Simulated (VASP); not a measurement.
An input for the unnamed code (written as the equivalent of a VASP run, and not itself run):

Unnamed-code input:
```yaml
crystal:
  lattice:
    - [4.1876872, 0.0000000, 0.0000000]
    - [0.0000000, 4.1876872, 0.0000000]
    - [0.0000000, 0.0000000, 4.1876872]
  atoms:
    - { symbol: Zr, position: [0.0000000, 0.0000000, 0.0000000] }
    - { symbol: Pb, position: [0.5000000, 0.5000000, 0.5000000] }
    - { symbol: O, position: [0.5000000, 0.0000000, 0.0000000] }
    - { symbol: O, position: [0.0000000, 0.5000000, 0.0000000] }
    - { symbol: O, position: [0.0000000, 0.0000000, 0.5000000] }
kpoints:
  mp_grid: { grid: [5, 5, 5] }
hamiltonian:
  xc: pbe
  pseudopotentials: { kind: paw }
scf:
  occupations: { method: gaussian, width: 0.05 }
  max_iter: 100
output: { forces: true, stress: true, eigenvalues: true }
```

Q: Write the VASP files for the same calculation (PBE).

A: Several could match; the one computed here: 
### POSCAR
```
ZrPbO3
4.1876870
  1.0000000363   0.0000000000   0.0000000000
  0.0000000000   1.0000000363   0.0000000000
  0.0000000000   0.0000000000   1.0000000363
Zr Pb O
1 1 3
direct
  0.0000000000   0.0000000000   0.0000000000
  0.5000000000   0.5000000000   0.5000000000
  0.5000000000   0.0000000000   0.0000000000
  0.0000000000   0.5000000000   0.0000000000
  0.0000000000   0.0000000000   0.5000000000
```

### KPOINTS
```
Automatic mesh
0
Gamma
5 5 5
0 0 0
```

**INCAR**
```
SYSTEM = ZrPbO3
PREC = Accurate
ENCUT = 500
EDIFF = 1E-6
NELM = 100
ALGO = Normal
LREAL = .FALSE.
LASPH = .TRUE.
ISMEAR = 0
SIGMA = 0.05
GGA = PE
LMAXMIX = 4
LWAVE = .FALSE.
LCHARG = .TRUE.
```

POTCAR, in this order: Zr_sv Pb_d O (PBE.64 set). Program: vasp_std.

Limits of the translation: each code has its own PAW files, so the cut-off isn't converted (ENCUT is set for VASP's; basis.ecutwfc is left out, and the unnamed code then takes the one that its files recommend); the unnamed code stops its SCF on the density residual and VASP on the energy change (EDIFF).

The structure comes from a computed database's ZrPbO3 entry (Pm-3m); how it stands against other phases isn't given here. It was relaxed first.
